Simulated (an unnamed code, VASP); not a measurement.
# Cross-check of SrMn2As2 between VASP and the unnamed code

Aim: how closely do two programs agree when they are given the same cell, functional and k mesh? The cell is taken from a series of VASP runs on this material, whose earlier steps may have relaxed, scaled or displaced it; both programs get it as it stands. Other levels of theory on this material are compared in a session of their own.

Program: the unnamed code. Level of theory: plane waves, with VASP 6.6.1 beside it; band structure at r2SCAN. Results are calculated unless marked as measured.

In doubt: warnings of the run leave room for a lower electronic state, so energies may not be the lowest and differences between runs may mislead.

### Step 1. Starting point

Symmetry: P-3m1, No. 164, trigonal system. Conventional cell: a = 4.342 Å, b = 4.342 Å, c = 7.358 Å, α = 90.00°, β = 90.00°, γ = 120.00°. Nearest to Sr lie 6 As at 3.19 Å. Mn has 4 As at 2.62 to 2.65 Å nearest. As has 4 Mn at 2.62 to 2.65 Å and 3 Sr at 3.19 Å nearest. Farther neighbours are not listed.

As a file:

```cif
data_structure
_symmetry_space_group_name_H-M 'P 1'
_symmetry_Int_Tables_number 1
_cell_length_a 4.3424
_cell_length_b 4.3424
_cell_length_c 7.3577
_cell_angle_alpha 90.000
_cell_angle_beta 90.000
_cell_angle_gamma 120.000
_cell_volume 120.15
loop_
_atom_site_label
_atom_site_type_symbol
_atom_site_fract_x
_atom_site_fract_y
_atom_site_fract_z
_atom_site_occupancy
Sr1 Sr 0.00000 0.00000 0.00000 1
Mn2 Mn 0.66667 0.33333 0.37243 1
Mn3 Mn 0.33333 0.66667 0.62757 1
As4 As 0.66667 0.33333 0.73300 1
As5 As 0.33333 0.66667 0.26700 1
```

### Step 2. The unnamed code: band structure, r2SCAN

The unnamed code runs on its default PAW (the set named soft_2) files.

With cell and atoms fixed, the geometry can't cause a difference; cores, projectors, grids and the points listed under the comparison can.

input.yaml reads:

```yaml
crystal:
  lattice:
    - [4.3423698347, 0.0, 0.0]
    - [-2.1711849174, 3.7606025895, 0.0]
    - [0.0, 0.0, 7.3576769083]
  atoms:
    - { symbol: Sr, position: [0.0, 0.0, 0.0], spin: 0.05 }
    - { symbol: Mn, position: [0.66666667, 0.33333333, 0.3724332354], spin: 4.378 }
    - { symbol: Mn, position: [0.33333333, 0.66666667, 0.6275667646], spin: 4.378 }
    - { symbol: As, position: [0.66666667, 0.33333333, 0.7329995248], spin: 0.024 }
    - { symbol: As, position: [0.33333333, 0.66666667, 0.2670004752], spin: 0.024 }
hamiltonian:
  xc: r2scan
  pseudopotentials: { kind: paw }
magnetization:
  spin_polarized: true
kpoints:
  mp_grid: { grid: [7, 7, 4] }
  band_path:
    path:
      - [0.0, 0.0, 0.0]
      - [0.13333, 0.0, 0.0]
      - [0.3, 0.0, 0.0]
      - [0.46667, 0.0, 0.0]
      - [0.46667, 0.06667, 0.0]
      - [0.41111, 0.17778, 0.0]
      - [0.35556, 0.28889, 0.0]
      - [0.28889, 0.28889, 0.0]
      - [0.17778, 0.17778, 0.0]
      - [0.06667, 0.06667, 0.0]
      - [0.0, 0.0, 0.03333]
      - [0.0, 0.0, 0.2]
      - [0.0, 0.0, 0.36667]
      - [0.0, 0.0, 0.5]
      - [0.16667, 0.0, 0.5]
      - [0.3, 0.0, 0.5]
      - [0.46667, 0.0, 0.5]
      - [0.46667, 0.06667, 0.5]
      - [0.41111, 0.17778, 0.5]
      - [0.35556, 0.28889, 0.5]
      - [0.28889, 0.28889, 0.5]
      - [0.17778, 0.17778, 0.5]
      - [0.06667, 0.06667, 0.5]
      - [0.5, 0.0, 0.46667]
      - [0.5, 0.0, 0.3]
      - [0.5, 0.0, 0.13333]
      - [0.33333, 0.33333, 0.0]
      - [0.33333, 0.33333, 0.16667]
      - [0.33333, 0.33333, 0.33333]
      - [0.33333, 0.33333, 0.5]
    npoints: 1
scf:
  occupations: { method: methfessel_paxton, width: 0.2 }
  n_extra_bands: 14
output:
  forces: true
  stress: true
  eigenvalues: true
  write_density: true
  write_potential: true
  elf: true
  volumetric_format: npy
```

On the command line:

```
> dft run input.yaml --threads 2 --pin off --max-ram 4608MiB --backend cpu --events-out ev --progress --plain --runs-dir out
```

Numbers of over 12 decimals in the logs are rounded to 6 here.

The program printed:

```text
scf.n_extra_bands = 14 over 35 filled bands (N_el = 70.0): the run solves 49 bands
Engine: dft, aarch64-unknown-linux-gnu
Pseudopotentials: kind: paw
Pseudopotential: Sr, paw, valence charge 10, recommended cutoff 500 eV (meta_gga), Sr.paw
Pseudopotential: Mn, paw, valence charge 15, recommended cutoff 500 eV (meta_gga), Mn.paw
Pseudopotential: As, paw, valence charge 15, recommended cutoff 500 eV (meta_gga), As.paw
Functional definition: r2SCAN
  parameter k0 = 0.174
  parameter k1 = 0.065
  parameter a1 = 4.9479
  exchange = r2scan_x(k0 = k0, k1 = k1, a1 = a1)
  correlation = r2scan_c
Crystal: 5 atoms, lattice volume = 120.150 Å³
Basis set: ecut = 500 eV, 3009 PW (Γ), exchange–correlation on 128×128×216 points (64 copies of the dense FFT grid, shifted against one another)
Bands: 49, of which v1, the nominal top of the filled ones, is band 35 counted from 1 (34 counted from 0)
Symmetry: 12 space group operations
Space group: P-3m1 (ITA 164), of the structure as read, at distance tolerance 4.9e-5 Å
Magnetic group: BNS 164.85 (UNI 1315), of the structure as read, at distance tolerance 4.9e-5 Å
k-points: 28 of 196
Non-local potential: Sr, projectors of the file, l = 0: 3, l = 1: 2, l = 2: 2
Non-local potential: Mn, projectors of the file, l = 0: 3, l = 1: 2, l = 2: 3, l = 3: 1
Non-local potential: As, projectors of the file, l = 0: 2, l = 1: 2, l = 2: 3, l = 3: 1
PAW form: soft (Blöchl's): semilocal exchange-correlation on the pseudo side does not see the compensation charge
PAW frozen core: Sr, regenerated for the run's functional (the file was generated under x = pbe(κ = 0.804, μ = 0.219515), c = pbe(β = 0.066725))
PAW frozen core: Mn, regenerated for the run's functional (the file was generated under x = pbe(κ = 0.804, μ = 0.219515), c = pbe(β = 0.066725))
PAW frozen core: As, regenerated for the run's functional (the file was generated under x = pbe(κ = 0.804, μ = 0.219515), c = pbe(β = 0.066725))
PAW one-centre angular grid: Sr, 302 points (default); XC on 160 Gauss nodes
PAW one-centre angular grid: Mn, 590 points (default); XC on 160 Gauss nodes
PAW one-centre angular grid: As, 590 points (default); XC on 160 Gauss nodes
Initial density: superposition of atomic densities (chi_scale 0.1, normalization cell, long waves kept (reshape's long-wave potential 0.09 eV rms))
Starting moments: Σ|m| = 8.854 μB on 5 of 5 sites
Initial wavefunctions: pseudopotential atomic-orbital guess
Functional: x = r2scan, c = r2scan; τ floored in thin density (d = 2e-4 eV/Å³)
SCF iter   1: F=—  HF=-21094.360247 eV  |F-HF|=—  |Δ(HF+E_count)|=         —  Δρ=3.72e-2 (↑3.72e-2 ↓1.81e-2)  dr2=5.30e0  dr2_τ=2.54e-2  dr2_m=2.87e-1  M=9.124 μB ∫|m|=9.258 μB  β_m=1.00  ethr=3.10e-3  ⟨swp⟩=8.4  Hψ=12486  notcnv=0
Mixer restart at iter 1: flushing history
preconditioner: auto → Kerker (q_TF=auto, 2.493 Å⁻¹)  [metal: Δε(μ)=0.017 eV  Ē_g=7.593 eV  σ=0.200 eV  W_gap=0.05  n_scr=34 (ndim 8)  ℏωp=17.3 eV  f_vac=0.001  D(μ)=2.56/eV (n_scr^D=22)]
spin=Collinear: Kerker preconditioning applied to the charge; magnetization (m = ρ↑ − ρ↓) channel mixes plain (no charge-response kernel on spin).
SCF iter   2: F=—  HF=-21094.808410 eV  |F-HF|=—  |Δ(HF+E_count)|=   4.48e-1  Δρ=1.63e-2 (↑1.54e-2 ↓1.63e-2)  dr2=3.04e0  dr2_τ=8.93e-3  dr2_m=2.14e-3  M=9.275 μB ∫|m|=9.427 μB  β_m=1.00  ethr=3.10e-3  ⟨swp⟩=2.0  Hψ=3674  notcnv=0  defer=269  κ⁻¹=1.0e0(r=1)
SCF iter   3: F=—  HF=-21095.745219 eV  |F-HF|=—  |Δ(HF+E_count)|=   9.37e-1  Δρ=7.71e-3 (↑7.71e-3 ↓7.51e-3)  dr2=1.03e0  dr2_τ=9.72e-4  dr2_m=1.73e-3  M=9.574 μB ∫|m|=9.689 μB  β_m=1.00  ethr=3.10e-3  ⟨swp⟩=2.9  Hψ=3992  notcnv=0  defer=269  κ⁻¹=1.8e-1(r=2)
SCF iter   4: F=—  HF=-21096.240793 eV  |F-HF|=—  |Δ(HF+E_count)|=   4.96e-1  Δρ=5.69e-3 (↑4.92e-3 ↓5.69e-3)  dr2=3.97e-1  dr2_τ=8.87e-4  dr2_m=1.84e-3  M=9.769 μB ∫|m|=9.841 μB  β_m=1.00  ethr=1.48e-3  ⟨swp⟩=2.3  Hψ=3545  notcnv=0  defer=267  κ⁻¹=1.5e-2(r=3)
SCF iter   5: F=—  HF=-21096.313705 eV  |F-HF|=—  |Δ(HF+E_count)|=   7.29e-2  Δρ=3.32e-3 (↑3.24e-3 ↓3.32e-3)  dr2=1.14e-1  dr2_τ=4.76e-4  dr2_m=4.29e-4  M=9.875 μB ∫|m|=9.904 μB  β_m=1.00  ethr=5.66e-4  ⟨swp⟩=2.0  Hψ=3929  notcnv=0  defer=267  κ⁻¹=1.5e-3(r=4)
SCF iter   6: F=—  HF=-21096.299416 eV  |F-HF|=—  |Δ(HF+E_count)|=         —  Δρ=2.51e-3 (↑1.67e-3 ↓2.51e-3)  dr2=2.21e-2  dr2_τ=2.24e-4  dr2_m=2.69e-3  M=9.860 μB ∫|m|=9.895 μB  β_m=1.00  ethr=1.63e-4  ⟨swp⟩=2.4  Hψ=3994  notcnv=0  defer=267
Mixer restart at iter 6: flushing history
SCF iter   7: F=—  HF=-21096.312010 eV  |F-HF|=—  |Δ(HF+E_count)|=   1.26e-2  Δρ=1.30e-3 (↑1.13e-3 ↓1.30e-3)  dr2=1.61e-2  dr2_τ=3.42e-5  dr2_m=7.18e-5  M=9.853 μB ∫|m|=9.893 μB  β_m=1.00  ethr=3.16e-5  ⟨swp⟩=1.0  Hψ=2753  notcnv=0  defer=268  κ⁻¹=1.0e0(r=1)
SCF iter   8: F=—  HF=-21096.322848 eV  |F-HF|=—  |Δ(HF+E_count)|=   1.08e-2  Δρ=8.18e-4 (↑7.68e-4 ↓8.18e-4)  dr2=7.99e-3  dr2_τ=8.95e-6  dr2_m=1.99e-5  M=9.839 μB ∫|m|=9.884 μB  β_m=1.00  ethr=2.30e-5  ⟨swp⟩=1.1  Hψ=2755  notcnv=0  defer=269  κ⁻¹=2.6e-1(r=2)
[...]
Mixer restart at iter 12: flushing history
iteration 12: the input's own smearing fills from here on; a Gaussian of 0.2 eV has filled iterations ahead of it
SCF iter  13: F=—  HF=-21096.316936 eV  |F-HF|=—  |Δ(HF+E_count)|=   1.24e-4  S|Δr|=    0.00e0  Δρ=2.44e-4 (↑2.44e-4 ↓1.80e-4)  dr2=5.83e-4  dr2_τ=6.91e-7  dr2_m=2.38e-6  M=9.863 μB ∫|m|=9.902 μB  β_m=1.20  ethr=3.58e-7  ⟨swp⟩=2.0  Hψ=4432  notcnv=0  defer=271  κ⁻¹=1.0e0(r=1)
SCF iter  14: F=—  HF=-21096.317031 eV  |F-HF|=—  |Δ(HF+E_count)|=   9.50e-5  S|Δr|=    0.00e0  Δρ=1.33e-4 (↑1.33e-4 ↓1.31e-4)  dr2=2.16e-4  dr2_τ=1.64e-7  dr2_m=4.67e-6  M=9.863 μB ∫|m|=9.901 μB  β_m=1.20  ethr=3.58e-7  ⟨swp⟩=2.0  Hψ=2980  notcnv=0  defer=271  κ⁻¹=2.8e-1(r=2)
SCF iter  15: F=—  HF=-21096.317046 eV  |F-HF|=—  |Δ(HF+E_count)|=   1.54e-5  S|Δr|=    0.00e0  Δρ=9.63e-5 (↑5.85e-5 ↓9.63e-5)  dr2=6.24e-5  dr2_τ=6.60e-7  dr2_m=6.85e-7  M=9.862 μB ∫|m|=9.901 μB  β_m=1.20  ethr=3.08e-7  ⟨swp⟩=1.9  Hψ=2894  notcnv=0  defer=271  κ⁻¹=1.5e-2(r=3)
SCF iter  16: F=—  HF=-21096.317047 eV  |F-HF|=—  |Δ(HF+E_count)|=   1.38e-6  S|Δr|=    0.00e0  Δρ=3.09e-5 (↑2.93e-5 ↓3.09e-5)  dr2=1.63e-5  dr2_τ=6.58e-8  dr2_m=6.50e-8  M=9.862 μB ∫|m|=9.901 μB  β_m=1.20  ethr=8.92e-8  ⟨swp⟩=2.0  Hψ=4393  notcnv=0  defer=271  κ⁻¹=4.6e-3(r=4)
SCF iter  17: F=—  HF=-21096.317042 eV  |F-HF|=—  |Δ(HF+E_count)|=   5.31e-6  S|Δr|=    0.00e0  Δρ=3.54e-5 (↑3.14e-5 ↓3.54e-5)  dr2=8.21e-6  dr2_τ=3.66e-8  dr2_m=1.70e-8  M=9.862 μB ∫|m|=9.901 μB  β_m=1.20  ethr=2.33e-8  ⟨swp⟩=2.0  Hψ=2823  notcnv=0  defer=271  κ⁻¹=1.3e-3(r=5)
SCF iter  18: F=—  HF=-21096.317051 eV  |F-HF|=—  |Δ(HF+E_count)|=   8.45e-6  S|Δr|=    0.00e0  Δρ=1.38e-5 (↑1.38e-5 ↓1.30e-5)  dr2=9.90e-7  dr2_τ=7.23e-9  dr2_m=3.33e-8  M=9.862 μB ∫|m|=9.900 μB  β_m=1.20  ethr=1.17e-8  ⟨swp⟩=2.0  Hψ=4447  notcnv=0  defer=271  κ⁻¹=4.0e-4(r=6)
SCF iter  19: F=—  HF=-21096.317050 eV  |F-HF|=—  |Δ(HF+E_count)|=   9.23e-7  S|Δr|=    0.00e0  Δρ=1.53e-5 (↑1.53e-5 ↓1.40e-5)  dr2=5.82e-7  dr2_τ=9.65e-9  dr2_m=4.63e-9  M=9.862 μB ∫|m|=9.900 μB  β_m=1.20  ethr=1.41e-9  ⟨swp⟩=2.0  Hψ=4449  notcnv=0  defer=271  κ⁻¹=1.5e-4(r=7)
SCF iter  20: F=—  HF=-21096.317051 eV  |F-HF|=—  |Δ(HF+E_count)|=   1.13e-6  S|Δr|=    0.00e0  Δρ=8.64e-6 (↑7.77e-6 ↓8.64e-6)  dr2=2.13e-7  dr2_τ=3.05e-9  dr2_m=7.76e-9  M=9.862 μB ∫|m|=9.900 μB  β_m=1.20  ethr=8.31e-10  ⟨swp⟩=2.0  Hψ=4447  notcnv=0  defer=271  κ⁻¹=9.8e-5(r=8)
SCF iter  21: F=-21096.317051 eV  HF=-21096.317051 eV  |F-HF|=3.05e-8  |Δ(HF+E_count)|=   6.25e-8  S|Δr|=    0.00e0  Δρ=2.43e-6 (↑2.43e-6 ↓2.11e-6)  dr2=1.25e-8  dr2_τ=2.78e-10  dr2_m=9.92e-10  M=9.862 μB ∫|m|=9.901 μB  ethr=1.43e-10  ⟨swp⟩=17.6  Hψ=21215  notcnv=0
SCF 1 converged in 21 iterations: F = -21096.317051 eV  dr2 = 1.25e-8
  greatest PAW one-centre occupation: 1.005 electrons in one spin orbital (limit 2), on the Mn atom at site 2 (counted from 0), in its partial waves of l = 1
WARN: an SCF from ferrimagnetic starting moments (0.05, -4.38, 4.38, 0.02, 0.02 Bohr magnetons, atom by atom) was not made, by what the run has read of turns of its moments that order reads lower: the deck asks for what bars it, or types moments that do (magnetization.spin_polarized, in the input reference, names some of the keys), or the run goes by scf.lower_state_search: light, the default, which as a rule tries one only behind a close that has lost an order of both signs, or on which an open d or half-filled 4f shell of a PAW file has lost a moment that was set nearer to Hund's than to what is left; [rest of the remark cut]
this state was not tested for a lower state beside it, because cold or Methfessel-Paxton smearing, or corrected tetrahedra, fill the levels in a way that the test cannot read (fill_not_monotonic; see scf.lower_state_search)
NSCF: frozen V_eff on 30 k-points
SCF converged after 21 iterations
Magnetization: 9.8618 μB (39.9309 up, 30.0691 down)
Absolute magnetization: 9.9032 μB (∫|ρ↑−ρ↓|, with the PAW one-centre terms)
Spin contamination: 0.0822 ħ² per cell (⟨S²⟩ above its minimum at these occupations)
Per-site moments (μB) at R_I (Å): [(0.061327, 1.313841), (4.341995, 1.082541), (4.341995, 1.082541), (0.032429, 1.082541), (0.032429, 1.082541)]
Free energy (F): -21096.317051 eV
Harris-Foulkes:  -21096.317051 eV  (|F-HF|=3.05e-8)
Internal energy: -21096.317501 eV  (E = F + TS)
E sigma→0 (E₀):  -21096.317163 eV
Entropy (-TS):   0.000450 eV (0.090 meV/atom)
Fermi energy:    9.727957 eV
--- Per-component energies (eV) ---
  E_band       = -1277.648290
  E_kinetic    = 1049.011153
  E_local      = -9875.121061  (includes V_loc(G=0)·N_el)
  E_nonlocal   = -631.515312
  E_hartree    = 4527.246533
  E_xc         = -527.023304
  E_vxc        = -662.047170  (∫ρ·V_xc dr)
  E_paw        = -9045.803959  (= ΣΔE_a)
  E_vpaw       = -252.130187  (= ΣTr[D̂ρ^β])
  E_aug_tail   = -0.000022  (compensation charges beyond the density's cutoff)
  E_vtau       = 39.661522  (kinetic-family band-sum trace: ∫τ·v_τ [+ j·A + Jᵃ·Aᵃ] dr)
  E_ewald      = -6589.484590
  E_core_change = -3.626938  (= ΣΔE_core)
  E_smearing   = 0.000450  (= −TS)
  E_closure    = -0.000000  (closes the sum)
  Σ components = -21096.317051   (vs F -21096.317051, Δ=0.00e0)
--- Forces (eV/Å), atoms counted from 1 ---
  atom   1  Sr    -0.00000000     0.00000000     0.00000000
  atom   2  Mn     0.00000000    -0.00000000     0.00416077
  atom   3  Mn    -0.00000000     0.00000000    -0.00416077
  atom   4  As     0.00000000    -0.00000000     0.00411956
  atom   5  As    -0.00000000     0.00000000    -0.00411956
  max |Σ_I F_I| component: 1.91e-17 eV/Å
--- Stress (GPa, compression-positive) ---
        0.259026       0.000000       0.000000
        0.000000       0.259026      -0.000000
        0.000000      -0.000000       0.206586
  P = ⅓ Tr σ = 0.2415 GPa (2.415 kbar)
--- Band table (eV; the first three rows and the last of 56) ---
  k-point 0 ↑: bands = [... 31 lower, 5.4860, 5.9116, 5.9980, 5.9980, 8.8792, 8.8792, 9.9229, 10.1272, ... 10 higher]
  k-point 1 ↑: bands = [... 31 lower, 5.5043, 5.9046, 5.9871, 5.9871, 9.0084, 9.0093, 9.0093, 9.8576, ... 10 higher]
  k-point 2 ↑: bands = [... 31 lower, 5.5588, 5.9000, 5.9759, 5.9759, 8.4665, 9.3680, 9.3680, 9.3804, ... 10 higher]
  k-point 27 ↓: bands = [... 31 lower, 10.3327, 10.3596, 10.5550, 10.9909, 11.3861, 11.4746, 11.8489, 11.9521, ... 10 higher]
```

Elapsed: 1.8 min, on 2 threads of Arm Neoverse N1, shared host; peak memory 0.85 GiB.

The column dr2 measures how far the density is from self-consistency, as an energy; F and HF (Harris–Foulkes) agree once it is small.

(Continued in part 2 of 2.)

[Lines on the potential files, build, host, timing and source positions are cut from VASP's logs without a mark.]

[Logs are printed without paths, hosts, clocks, repeated set-up lines and the standing remarks that a program may print on its own settings, such as how far it seeks lower states.]

[Hosts, paths, dates, database ids (printed as entryN), source tags and the programs' standing remarks are cut or masked in the printed files.]
